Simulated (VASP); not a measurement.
Level of theory: PBEsol GGA, VASP's PBE PAW potentials (set 64) (plane waves; VASP).

Input for VASP

### KPOINTS
```
Automatic mesh
0
Gamma
8 8 8
0 0 0
```

INCAR:
```
SYSTEM = CaB6
PREC = Accurate
ENCUT = 620
EDIFF = 1E-6
NELM = 100
ALGO = Normal
LREAL = .FALSE.
LASPH = .TRUE.
ISMEAR = 1
SIGMA = 0.1
GGA = PS
LWAVE = .FALSE.
LCHARG = .FALSE.
IBRION = 2
ISIF = 3
NSW = 40
EDIFFG = -0.02
PSTRESS = 300
```

POSCAR:
```
CaB6
1
    3.9270690298    -0.0000000000     0.0000000000
   -0.0000000000     3.9270690298     0.0000000000
    0.0000000000    -0.0000000000     3.9270690298
Ca B
1 6
Direct
  0.0000000000   0.0000000000   1.0000000000
  0.8010678636   0.5000000000   0.5000000000
  0.5000000000   0.1989321364   0.5000000000
  0.5000000000   0.8010678636   0.5000000000
  0.1989321364   0.5000000000   0.5000000000
  0.5000000000   0.5000000000   0.8010678636
  0.5000000000   0.5000000000   0.1989321364
```

POTCAR, in this order: Ca_sv B (PBE.64 set). Program: vasp_std.

Predict the energy per atom (σ→0).

```
Item                            Value
---------------------  --------------
energy per atom (σ→0)  -6.612 eV/atom
```

**OSZICAR**
```
...
   2 F= -.34941147E+02 E0= -.34941338E+02  d E =0.248400E-02
       N       E                     dE             d eps       ncg     rms          rms(c)
DAV:   1    -0.462849092230E+02   -0.21344E-02   -0.98902E-02  1328   0.186E+00    0.128E-01
DAV:   2    -0.462843460697E+02    0.56315E-03   -0.29027E-03  1718   0.368E-01    0.616E-02
DAV:   3    -0.462842205848E+02    0.12548E-03   -0.87027E-04  1396   0.153E-01    0.122E-02
DAV:   4    -0.462842201785E+02    0.40629E-06   -0.84698E-05  1500   0.588E-02    0.923E-03
DAV:   5    -0.462842195254E+02    0.65308E-06   -0.90241E-06  1520   0.183E-02
   3 F= -.34943812E+02 E0= -.34943964E+02  d E =-.181684E-03
```

The compound is CaB6 in the cab6 structure. This run relaxes it under an external pressure of 30 GPa, so F and E0 in OSZICAR include the pressure–volume term, which the energy per atom leaves out. Symmetry was kept, so distortions that lower it aren't found.
